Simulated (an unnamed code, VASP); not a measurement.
**SnTeS: VASP beside the unnamed code**

Aim: how closely do two programs agree when they are given the same cell, functional and k mesh? Of the first pair: The structure shown is the start of the unnamed-code relaxation below; VASP solves that cell, so the two are compared at the walk's first step.

Calculated with the unnamed code; plane waves, with VASP 6.6.1 beside it; LDA.

## Step 1: Starting point

The cell holds 3 atoms: 1 Sn, 1 S and 1 Te. Cell: a = 3.796 Å, b = 3.796 Å, c = 30.000 Å, α = 90.0°, β = 90.0°, γ = 120.0°. Vacuum lies along c.

## Step 2: unnamed code: relaxation, LDA

The unnamed code runs on its PAW soft_1 files.

The two programs are compared at the cell with which this relaxation starts, whose forces are those of its first step.

Input file input.yaml:

```yaml
crystal:
  lattice:
    - [3.7958163121, 0.0, 0.0]
    - [-1.8979081561, 3.2872733544, 0.0]
    - [0.0, 0.0, 30.0]
  atoms:
    - { symbol: Sn, position: [0.0, 0.0, 0.3374536117] }
    - { symbol: S, position: [0.3333333333, 0.6666666667, 0.3843047026] }
    - { symbol: Te, position: [0.6666666667, 0.3333333333, 0.2749083524] }
  periodic: [true, true, false]
kpoints:
  mp_grid: { grid: [12, 12, 1] }
hamiltonian:
  xc: lda
  pseudopotentials: { kind: paw, paw: { folder: soft_1 }, xc_functional: pbe }
scf:
  occupations: { method: gaussian, width: 0.1 }
output:
  forces: true
  stress: true
  eigenvalues: true
  write_density: true
  write_potential: true
  elf: true
  volumetric_format: npy
relax:
  adjacent_minimum: "off"
  f_tol: 0.005
  max_steps: 80
  cell: { stress_2d_tol: 0.02 }
```

Started as:

```bash
> dft run input.yaml --threads 8 --pin off --max-ram 16384MiB --backend cpu --events-out ev --progress --plain --runs-dir out
```

Numbers of over 12 decimals in the logs are rounded to 6 here.

What it wrote:

```text
Engine: dft, aarch64-unknown-linux-gnu
Pseudopotentials: kind: paw
Pseudopotential: Sn, paw, valence charge 14, recommended cutoff 420 eV (normal), soft_1/Sn.paw
Pseudopotential: S, paw, valence charge 6, recommended cutoff 420 eV (normal), soft_1/S.paw
Pseudopotential: Te, paw, valence charge 16, recommended cutoff 420 eV (normal), soft_1/Te.paw
Functional definition: SPW92
  exchange = slater_x
  correlation = pw_c
Crystal: 3 atoms, lattice volume = 374.337 Å³
Basis set: ecut = 420 eV, 7301 PW (Γ)
Bands: 22, of which v1, the nominal top of the filled ones, is band 18 counted from 1 (17 counted from 0)
Symmetry: 6 space group operations
Space group: P3m1 (ITA 156), of the structure as read, at distance tolerance 7.2e-5 Å
k-points: 19 of 144 (time reversal used)
Non-local potential: Sn, projectors of the file, l = 0: 2, l = 1: 2, l = 2: 2, l = 3: 1
Non-local potential: S, projectors of the file, l = 0: 2, l = 1: 2, l = 2: 1
Non-local potential: Te, projectors of the file, l = 0: 2, l = 1: 2, l = 2: 2, l = 3: 1
PAW form: soft (Blöchl's): semilocal exchange-correlation on the pseudo side does not see the compensation charge
PAW frozen core: Sn, regenerated for the run's functional, and the local potential with it (the file was generated under x = pbe(κ = 0.804, μ = 0.219515), c = pbe(β = 0.066725))
PAW frozen core: S, regenerated for the run's functional, and the local potential with it (the file was generated under x = pbe(κ = 0.804, μ = 0.219515), c = pbe(β = 0.066725))
PAW frozen core: Te, regenerated for the run's functional, and the local potential with it (the file was generated under x = pbe(κ = 0.804, μ = 0.219515), c = pbe(β = 0.066725))
PAW one-centre angular grid: Sn, 590 points (default); XC on 64 Gauss nodes
PAW one-centre angular grid: S, 110 points (default); XC on 64 Gauss nodes
PAW one-centre angular grid: Te, 590 points (default); XC on 64 Gauss nodes
Initial density: superposition of atomic densities (neutral atoms: chi_scale 0, normalization atom)
Initial wavefunctions: pseudopotential atomic-orbital guess
Functional: x = slater, c = lda
SCF iter   1: F=—  HF=-13577.020340 eV  |F-HF|=—  |Δ(HF+E_count)|=         —  Δρ=1.30e-2  dr2=1.24e0  ethr=3.10e-3  ⟨swp⟩=15.9  Hψ=3712  notcnv=0
preconditioner: auto → LDOS  [insulator: Δε(μ)=0.124 eV  Ē_g=9.054 eV  σ=0.100 eV  W_gap=0.60  n_scr=16 (ndim 8)  ℏωp=7.7 eV  f_vac=0.753  D(μ)=1.23/eV (n_scr^D=6)  ε∞_Penn≈1.7  β→1.0]
SCF iter   2: F=—  HF=-13576.821006 eV  |F-HF|=—  |Δ(HF+E_count)|=   1.99e-1  Δρ=8.35e-3  dr2=6.00e-1  ethr=3.10e-3  ⟨swp⟩=3.9  Hψ=1031  notcnv=0
SCF iter   3: F=—  HF=-13576.699636 eV  |F-HF|=—  |Δ(HF+E_count)|=   1.21e-1  Δρ=1.39e-3  dr2=1.70e-2  ethr=1.67e-3  ⟨swp⟩=3.9  Hψ=939  notcnv=0
SCF iter   4: F=—  HF=-13576.697503 eV  |F-HF|=—  |Δ(HF+E_count)|=   2.13e-3  Δρ=3.65e-4  dr2=7.61e-4  ethr=4.73e-5  ⟨swp⟩=2.8  Hψ=834  notcnv=0
SCF iter   5: F=—  HF=-13576.697424 eV  |F-HF|=—  |Δ(HF+E_count)|=   7.96e-5  Δρ=1.02e-4  dr2=4.08e-5  ethr=2.11e-6  ⟨swp⟩=3.3  Hψ=877  notcnv=0
SCF iter   6: F=—  HF=-13576.697491 eV  |F-HF|=—  |Δ(HF+E_count)|=   6.76e-5  Δρ=3.03e-5  dr2=8.91e-6  ethr=1.13e-7  ⟨swp⟩=3.4  Hψ=897  notcnv=0
SCF iter   7: F=—  HF=-13576.697492 eV  |F-HF|=—  |Δ(HF+E_count)|=   6.95e-7  Δρ=6.23e-6  dr2=1.49e-7  ethr=2.48e-8  ⟨swp⟩=3.5  Hψ=809  notcnv=0
SCF iter   8: F=-13576.697492 eV  HF=-13576.697492 eV  |F-HF|=2.05e-8  |Δ(HF+E_count)|=   1.66e-7  Δρ=2.04e-6  dr2=3.24e-8  ethr=2.78e-10  ⟨swp⟩=20.9  Hψ=4724  notcnv=0
SCF 1 converged in 8 iterations: F = -13576.697492 eV  dr2 = 3.24e-8
  greatest PAW one-centre occupation: 0.999 electrons in one spin orbital (limit 2), on the Te atom at site 2 (counted from 0), in its partial waves of l = 2
relax step   1: F+E_penalty+E_count = -13576.69749215 eV  Δ(F+E_penalty+E_count) = +0.000e0 eV  max|allowed force component| = 3.484e-2 eV/Å  Δτ_max = 0.0000 Å  P = -0.043 N/m  Ω = 374.337 Å³  fix = [c, alpha, beta]  reactions: c -0.000 N/m  (8 SCF iters, dr2 threshold 1.00e-7 eV, accepted)
[...]
relax step   4: F+E_penalty+E_count = -13576.69779527 eV  Δ(F+E_penalty+E_count) = -1.759e-5 eV  max|allowed force component| = 1.103e-3 eV/Å  Δτ_max = 0.0004 Å  P = -0.006 N/m  Ω = 373.204 Å³  energy of the carried Pulay correction = +4.836e-5 eV  fix = [c, alpha, beta]  reactions: c -0.000 N/m  (4 SCF iters, dr2 threshold 4.76e-9 eV, accepted)
[...]
relax step   5: F+E_penalty+E_count = -13576.69774377 eV  Δ(F+E_penalty+E_count) = +5.149e-5 eV  max|allowed force component| = 1.074e-3 eV/Å  Δτ_max = 0.0000 Å  P = -0.006 N/m  Ω = 373.204 Å³  fix = [c, alpha, beta]  reactions: c -0.000 N/m  stress off target by 5.83e-3 N/m on what of the cell is left free  SCF on the basis re-selected at this cell (its energy is not comparable with the rows above)  (7 SCF iters)
basis re-selected at this cell: Δ(F+E_penalty+E_count) = +5.149e-5 eV, ΔP = -0.000 N/m vs the last step (what re-selecting the basis moved, of the pressure what is left beyond the Pulay correction that the steps carried, after the strain that the cell walked since its last selection, with what the two solves' SCF thresholds leave and, on support functions, any second-order correction that the steps lacked; it is no m [...]
WARN: The output density's exchange-correlation potential varies sharply where the density is thin. Do not read a vacuum level from v_tot or v_xc, or from such a field of the output density. On a cell that repeats whose density bears no net charge and no dipole along the vacuum's axis use v_es (v_loc + v_h of the components); under efield.dipole_correction with no amplitude use v_es + v_field, which holds any externa [...]
SCF converged after 7 iterations
Free energy (F): -13576.697744 eV
Harris-Foulkes:  -13576.697744 eV  (|F-HF|=3.64e-12)
Internal energy: -13576.689780 eV  (E = F + TS)
E sigma→0 (E₀):  -13576.693762 eV
Entropy (-TS):   -0.007964 eV (-2.655 meV/atom)
Fermi energy:    -5.280957 eV
--- Per-component energies (eV) ---
  E_band       = -862.198244
  E_kinetic    = 448.923263
  E_local      = -58852.872424  (includes V_loc(G=0)·N_el)
  E_nonlocal   = 256.918992
  E_hartree    = 29143.329293
  E_xc         = -334.605041
  E_vxc        = -265.970698  (∫ρ·V_xc dr)
  E_paw        = -9322.273898  (= ΣΔE_a)
  E_vpaw       = -735.856430  (= ΣTr[D̂ρ^β])
  E_aug_tail   = 0.000355  (compensation charges beyond the density's cutoff)
  E_ewald      = 25082.632950
  E_core_change = 1.256731  (= ΣΔE_core)
  E_smearing   = -0.007964  (= −TS)
  E_closure    = -0.000000  (closes the sum)
  Σ components = -13576.697744   (vs F -13576.697744, Δ=0.00e0)
--- Forces (eV/Å), atoms counted from 1 ---
  atom   1  Sn    -0.00000000     0.00000000     0.00113649
  atom   2  S      0.00000000     0.00000000    -0.00029537
  atom   3  Te     0.00000000     0.00000000    -0.00065511
  max |Σ_I F_I| component: 1.86e-4 eV/Å
--- 2D stress c σ (N/m, compression-positive) ---
       -0.005825      -0.000000       0.000000
       -0.000000      -0.005825      -0.000000
        0.000000      -0.000000      -0.000000
  P = ½ c Tr σ = -0.0058 N/m
--- Band table (eV; the first three rows and the last of 19) ---
  k-point 0: bands = [... 14 lower, -7.2258, -7.2258, -4.9492, -4.9492, -4.7734, -2.2794, -1.5960, -1.5960]
  k-point 1: bands = [... 14 lower, -7.4552, -7.3374, -5.6403, -5.0468, -4.3783, -2.0616 (-2.0616°), -1.6130, -1.4265]
  k-point 2: bands = [... 14 lower, -7.6172, -7.3756, -6.7581, -5.2822, -4.0514, -2.3239, -1.0499, -1.0235]
  k-point 18: bands = [... 14 lower, -9.5873, -9.5263, -7.3032, -6.7885, -4.7237, -1.5534, -0.9716, -0.2272]
  ° read free of the cell's end (the report's vacuum.weakly_bound_levels)
--- Relaxed structure (4 steps of the walk, 4 accepted, 1 SCFs on fresh bases) ---
  F+E_penalty+E_count = -13576.69774377 eV   max|allowed force component| = 1.074e-3 eV/Å   (the final SCF, on the basis selected at the relaxed cell)
  cell:  # Å, volume = 373.2043 Å³
    - [3.790071, 2.8823893248980507e-11, 0]
    - [-1.895036, 3.282298, 0]
    - [0, 0, 30.0]
  atoms:
    - { symbol: Sn, position: [0, 0, 0.337555] }
    - { symbol: S, position: [0.333333, 0.666667, 0.384464] }
    - { symbol: Te, position: [0.666667, 0.333333, 0.274648] }
```

The job ended after 12 s (8 threads of Arm Neoverse V2, shared host; peak memory 0.87 GiB).

## Step 3: VASP: single point, LDA, start cell, pair 1

The same cell, functional (in two slightly different forms), mesh and smearing now go to VASP, with its own data sets.

Lines of VASP's logs that name or quote its potential files are left out.

Input file INCAR:

```
SYSTEM = SnTeS
PREC = Accurate
ENCUT = 400
EDIFF = 1E-06
NELM = 120
ISMEAR = 0
SIGMA = 0.1
LREAL = .FALSE.
ALGO = Normal
GGA = CA
NBANDS = 19
LORBIT = 11
LWAVE = .FALSE.
LCHARG = .FALSE.
ISIF = 2
LDIPOL = .TRUE.
IDIPOL = 3
DIPOL = 0.5 0.5 0.332
LVHAR = .TRUE.
LASPH = .TRUE.
GGA_COMPAT = .FALSE.
NELMDL = -8
KPAR = 2
```

Input file POSCAR:

```
SnTeS
1.0
    3.7958160000      0.0000000000      0.0000000000
   -1.8979080000      3.2872730000      0.0000000000
    0.0000000000      0.0000000000     30.0000000000
Sn S Te
1 1 1
Direct
    0.0000000000      0.0000000000      0.3374536000
    0.3333334347      0.6666668695      0.3843047000
    0.6666667174      0.3333334347      0.2749083667
```

Input file KPOINTS:

```
Automatic mesh
0
Gamma
12 12 1
0 0 0
```

The projector-augmented-wave data sets are Sn_d, S and Te (LDA family, release 64).

Started as:

```bash
> mpirun -np 2 vasp_std
```

What it wrote:

```text
[banner, memory and clock lines left out]
running    2 mpi-ranks, on    1 nodes
 distrk:  each k-point on    1 cores,    2 groups
 distr:  one band on    1 cores,    1 groups

 POSCAR found type information on POSCAR SnS Te
 POSCAR found :  3 types and       3 ions
 LDA part: xc-table for (Slater(with rela. corr.)+CA(PZ))
 , standard interpolation
 POSCAR, INCAR and KPOINTS ok, starting setup
 FFT: planning ... GRIDC
 FFT: planning ... GRID_SOFT
 FFT: planning ... GRID
 WAVECAR not read
 entering main loop
       N       E                     dE             d eps       ncg     rms          rms(c)
DAV:   1     0.161662656197E+03    0.16166E+03   -0.93518E+03   874   0.837E+02
DAV:   2     0.440012408230E+01   -0.15726E+03   -0.15422E+03   982   0.210E+02
DAV:   3    -0.131073315734E+02   -0.17507E+02   -0.17438E+02   936   0.813E+01
DAV:   4    -0.136049029891E+02   -0.49757E+00   -0.49666E+00  1039   0.166E+01
DAV:   5    -0.136160380598E+02   -0.11135E-01   -0.11135E-01  1111   0.218E+00
DAV:   6    -0.136161524721E+02   -0.11441E-03   -0.11441E-03  1059   0.201E-01
DAV:   7    -0.136161573355E+02   -0.48634E-05   -0.48635E-05  1127   0.373E-02
DAV:   8    -0.136161574030E+02   -0.67461E-07   -0.67845E-07   918   0.463E-03    0.803E+00
DAV:   9    -0.133139845800E+02    0.30217E+00   -0.11394E+00  1046   0.781E+00    0.510E+00
DAV:  10    -0.133108894425E+02    0.30951E-02   -0.78139E-01   894   0.467E+00    0.160E+00
DAV:  11    -0.132786632238E+02    0.32226E-01   -0.35445E-01   825   0.267E+00    0.472E-01
DAV:  12    -0.132759964684E+02    0.26668E-02   -0.27064E-02   901   0.995E-01    0.406E-01
DAV:  13    -0.132762356815E+02   -0.23921E-03   -0.69366E-03   924   0.415E-01    0.190E-01
DAV:  14    -0.132759604933E+02    0.27519E-03   -0.42958E-03   918   0.296E-01    0.118E-01
[...]
DAV:  21    -0.132763159787E+02   -0.64518E-04   -0.11557E-05   773   0.107E-02    0.856E-03
DAV:  22    -0.132763246355E+02   -0.86568E-05   -0.12693E-06   815   0.493E-03    0.732E-03
DAV:  23    -0.132763282302E+02   -0.35947E-05   -0.14914E-07   749   0.191E-03    0.463E-03
DAV:  24    -0.132763386572E+02   -0.10427E-04   -0.42638E-07   702   0.202E-03    0.463E-03
DAV:  25    -0.132763400572E+02   -0.14000E-05   -0.57403E-08   766   0.148E-03    0.308E-03
DAV:  26    -0.132763422371E+02   -0.21798E-05   -0.98437E-08   729   0.120E-03    0.169E-03
DAV:  27    -0.132763433967E+02   -0.11596E-05   -0.26765E-08   755   0.628E-04    0.158E-03
DAV:  28    -0.132763438130E+02   -0.41630E-06   -0.17166E-08   701   0.577E-04
   1 F= -.13276344E+02 E0= -.13272943E+02  d E =-.680227E-02
```

Hardware: 2 MPI ranks of AMD EPYC 9R45 (Zen 5), shared host.

OUTCAR, selected parts (step 3):

```text
ion  position               nearest neighbor table
   1  0.000  0.000  0.337-   2 2.60   2 2.60   2 2.60   3 2.89   3 2.89   3 2.89
   2  0.333  0.667  0.384-   1 2.60   1 2.60   1 2.60
   3  0.667  0.333  0.275-   1 2.89   1 2.89   1 2.89

  LATTYP: Found a hexagonal cell.
 ALAT       =     3.7958160000
 C/A-ratio  =     7.9034389444

 Subroutine GETGRP returns: Found  6 space group operations
 (whereof  6 operations were pure point group operations)

The static configuration has the point symmetry C_3v.

 Found     19 irreducible k-points:

   k-points           NKPTS =     19   k-points in BZ     NKDIM =     19   number of bands    NBANDS=     19

   dimension x,y,z NGX =    28 NGY =   28 NGZ =  196
   dimension x,y,z NGXF=    56 NGYF=   56 NGZF=  392

   ENCUT  =  400.0 eV  29.40 Ry    5.42 a.u.   6.19  6.19 48.92*2*pi/ulx,y,z

   NELECT =      26.0000    total number of electrons

 k-points in reciprocal lattice and weights: Automatic mesh
   0.00000000  0.00000000  0.00000000       0.007
   0.08333333  0.00000000  0.00000000       0.042
   0.16666667  0.00000000  0.00000000       0.042
   0.25000000  0.00000000  0.00000000       0.042
   0.33333333  0.00000000  0.00000000       0.042
   0.41666667 -0.00000000  0.00000000       0.042
   0.50000000  0.00000000  0.00000000       0.021
   0.08333333  0.08333333  0.00000000       0.042
   0.16666667  0.08333333  0.00000000       0.083
[...]
0.33333333  0.25000000  0.00000000       0.083
   0.33333333  0.33333333  0.00000000       0.014

 dipolmoment           0.000000      0.000000      0.043672 electrons x Angstroem

 average (electrostatic) potential at core
       1-109.9914       2 -95.0134       3 -97.7795

 E-fermi :  -2.8593

 k-point     1 :       0.0000    0.0000    0.0000
  band No.  band energies     occupation
    ...
      7     -14.9187      2.00000
      8      -9.2364      2.00000
      9      -5.0498      2.00000
     10      -4.8147      2.00000
     11      -4.8147      2.00000
     12      -2.5513      0.00001
     13      -2.5513      0.00001
     14      -2.3358      0.00000
     15       0.1410      0.00000
     16       0.8102      0.00000
    ...

 k-point     2 :       0.0833    0.0000    0.0000
  band No.  band energies     occupation
    ...
      8      -9.2350      2.00000
      9      -5.2825      2.00000
     10      -5.0089      2.00000
     11      -4.9269      2.00000
     12      -3.2374      2.00000
     13      -2.6471      0.00270
     14      -1.9437      0.00000
     15       0.3523      0.00000
     16       0.8153      0.00000
     17       0.9815      0.00000
    ...

 k-point     3 :       0.1667    0.0000    0.0000
  band No.  band energies     occupation
    ...
      9      -6.1572      2.00000
     10      -5.2081      2.00000
     11      -4.9316      2.00000
     12      -4.3490      2.00000
     13      -2.8786      1.21550
     14      -1.6149      0.00000
     15       0.0972      0.00000
     16       1.3641      0.00000
     17       1.4129      0.00000
     18       2.1706      0.00000
    ...

  Total        0.0047320      0.0047320      0.1095305     -0.0000000     -0.0000000      0.0000000
  in kB        0.0202533      0.0202533      0.4687954     -0.0000000     -0.0000000      0.0000000
  external PRESSURE =       0.1697673 kB  Pullay stress =       0.0000000 kB

  energy-cutoff  :      400.00
  volume of cell :      374.34
      direct lattice vectors                 reciprocal lattice vectors
     3.795816000  0.000000000  0.000000000     0.263447965  0.152101757  0.000000000
    -1.897908000  3.287273000  0.000000000     0.000000000  0.304203515  0.000000000
     0.000000000  0.000000000 30.000000000     0.000000000  0.000000000  0.033333333

 POSITION                                       TOTAL-FORCE (eV/Angst)
 -----------------------------------------------------------------------------------
      0.00000      0.00000     10.12361        -0.000000      0.000000      0.028756
     -0.00000      2.19152     11.52914         0.000000     -0.000000      0.023951
      1.89791      1.09576      8.24725        -0.000000      0.000000     -0.052707
 -----------------------------------------------------------------------------------
    total drift:                               -0.000000     -0.000442     -0.002391

  FREE ENERGIE OF THE ION-ELECTRON SYSTEM (eV)
  ---------------------------------------------------
  free  energy   TOTEN  =       -13.2763438130 eV

  energy  without entropy=      -13.2695415454  energy(sigma->0) =      -13.27294268

 vacuum level on the upper side and lower side of the slab         2.750         2.117

 total charge
# of ion       s       p       d       tot
------------------------------------------
    1        1.113   1.038  10.095  12.246
    2        1.365   2.294   0.000   3.658
    3        1.408   1.965   0.035   3.408
--------------------------------------------------
tot          3.886   5.297  10.130  19.313

[... 3 further parts left out ...]
```

The run ends at a pressure of 0.02 GPa, with forces up to 0.053 eV/Å.

## Step 4: Side by side

Known differences besides the potentials themselves: the two LDA forms differ slightly; the unnamed code cuts the interaction across the vacuum, VASP repeats the sheet with a dipole correction (LDIPOL); the data sets hold 36 valence electrons in the unnamed code (on its PAW soft_1 files) and 26 in VASP; the cutoff is 420 eV in the unnamed code and 400 eV in VASP; VASP's log shows a relativistic correction to its local exchange, the unnamed code's none. Total energies have different zeros and are not compared.

Forces (eV/Å; atoms numbered as in POSCAR):

```tsv
atom	unnamed code x, y, z	VASP x, y, z
Sn1	0.000, 0.000, 0.025	0.000, 0.000, 0.029
S2	0.000, 0.000, 0.010	0.000, 0.000, 0.024
Te3	0.000, 0.000, -0.035	0.000, 0.000, -0.053
```

The forces differ by 7.7 meV/Å r.m.s., which is 35.7 % of the r.m.s. force of 0.022 eV/Å (both taken over all components). Where the cell holds vacuum, a pressure given here is an average over it and none of the material.

## Step 5: unnamed code: relaxation, LDA

This run makes the geometry at which the two programs are then compared.

The structure compared here is the end of the unnamed-code relaxation.

This is the run of step 2 again, met here at its other cell.

[end of part 1 of 2]

[Lines on the potential files, build, host, timing and source positions are cut from VASP's logs without a mark.]

[Logs are printed without paths, hosts, clocks, repeated set-up lines and the standing remarks that a program may print on its own settings, such as how far it seeks lower states.]

[Hosts, paths, dates, database ids (printed as entryN), source tags and the programs' standing remarks are cut or masked in the printed files.]

[VASP runs that did not converge can be left out without a line of their own.]
